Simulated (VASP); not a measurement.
Calculation: PBE GGA, VASP's PBE PAW potentials (set 64) (plane waves; VASP).

Input for VASP

INCAR:
```
SYSTEM = Na
PREC = Accurate
ENCUT = 520
EDIFF = 1E-7
NELM = 100
ALGO = Normal
LREAL = .FALSE.
LASPH = .TRUE.
ISMEAR = 0
SIGMA = 0.05
GGA = PE
LWAVE = .FALSE.
LCHARG = .FALSE.
LORBIT = 11
ICHARG = 11
```

File KPOINTS:
```
k-points along high-symmetry lines
15
Line-mode
Reciprocal
  0.000000   0.000000   0.000000 ! GAMMA
  0.500000  -0.500000   0.500000 ! H

  0.500000  -0.500000   0.500000 ! H
  0.000000  -0.000000   0.500000 ! N

  0.000000  -0.000000   0.500000 ! N
  0.000000   0.000000   0.000000 ! GAMMA

  0.000000   0.000000   0.000000 ! GAMMA
  0.250000   0.250000   0.250000 ! P

  0.250000   0.250000   0.250000 ! P
  0.500000  -0.500000   0.500000 ! H

  0.250000   0.250000   0.250000 ! P
  0.000000  -0.000000   0.500000 ! N
```

POSCAR:
```
Na
1
   -2.0969974776     2.0969974776     2.0969974776
    2.0969974776    -2.0969974776     2.0969974776
    2.0969974776     2.0969974776    -2.0969974776
Na
1
Direct
  0.0000000000   0.0000000000   0.0000000000
```

POTCAR, in this order: Na_pv (PBE.64 set). Program: vasp_std. Read from the step before: CHGCAR.

What VASP printed:

File OSZICAR:
```
       N       E                     dE             d eps       ncg     rms          rms(c)
DAV:   1     0.208154198541E+02    0.20815E+02   -0.39012E+03  1267   0.809E+02
DAV:   2    -0.102078446179E+01   -0.21836E+02   -0.21834E+02  1309   0.141E+02
DAV:   3    -0.143387602389E+01   -0.41309E+00   -0.41309E+00  1701   0.276E+01
DAV:   4    -0.143677874998E+01   -0.29027E-02   -0.29027E-02  1568   0.197E+00
DAV:   5    -0.143682543843E+01   -0.46688E-04   -0.46689E-04  1596   0.218E-01
DAV:   6    -0.143682666480E+01   -0.12264E-05   -0.12263E-05  1561   0.302E-02
DAV:   7    -0.143682669998E+01   -0.35175E-07   -0.35254E-07  1540   0.480E-03
   1 F= -.14368267E+01 E0= -.14364937E+01  d E =-.666087E-03
```

### OUTCAR
```
 val. band max:        1.2617996004   @ k =   0.0714   0.0714   0.4286

 cond. band min:       1.2820409392   @ k =   0.1071  -0.1071   0.5000



 k-point     1 :       0.0000    0.0000    0.0000
  band No.  band energies     occupation
      1     -24.5540      2.00000
      2     -24.5540      2.00000
      3     -24.5540      2.00000
      4      -2.9451      2.00000
      5      12.1087      0.00000
      6      12.1087      0.00000
      7      12.1087      0.00000

 k-point     2 :       0.0357   -0.0357    0.0357
  band No.  band energies     occupation
      1     -24.5546      2.00000
      2     -24.5543      2.00000
      3     -24.5543      2.00000
      4      -2.9000      2.00000
      5      11.5948      0.00000
      6      11.5948      0.00000
      7      12.1523      0.00000

 k-point     3 :       0.0714   -0.0714    0.0714
  band No.  band energies     occupation
      1     -24.5563      2.00000
      2     -24.5552      2.00000
      3     -24.5552      2.00000
      4      -2.7647      2.00000
      5      10.7317      0.00000
      6      10.7317      0.00000
      7      11.1182      0.00000

 k-point     4 :       0.1071   -0.1071    0.1071
  band No.  band energies     occupation
      1     -24.5590      2.00000
      2     -24.5567      2.00000
      3     -24.5567      2.00000
      4      -2.5402      2.00000
      5       9.8719      0.00000
      6       9.8719      0.00000
      7      10.1245      0.00000

 k-point     5 :       0.1429   -0.1429    0.1429
  band No.  band energies     occupation
      1     -24.5623      2.00000
      2     -24.5587      2.00000
      3     -24.5587      2.00000
      4      -2.2274      2.00000
      5       9.0711      0.00000
      6       9.0711      0.00000
      7       9.2146      0.00000

 k-point     6 :       0.1786   -0.1786    0.1786
  band No.  band energies     occupation
      1     -24.5659      2.00000
      2     -24.5611      2.00000
...
```

The density is held fixed in this step, so its total energy and stress have no physical meaning. The occupations and the band edges printed above come from filling only the k-points on the path, not a mesh over the whole zone. They give neither the true Fermi level nor a gap: Na is a metal.

The compound is Na in the bcc structure. It was relaxed first.
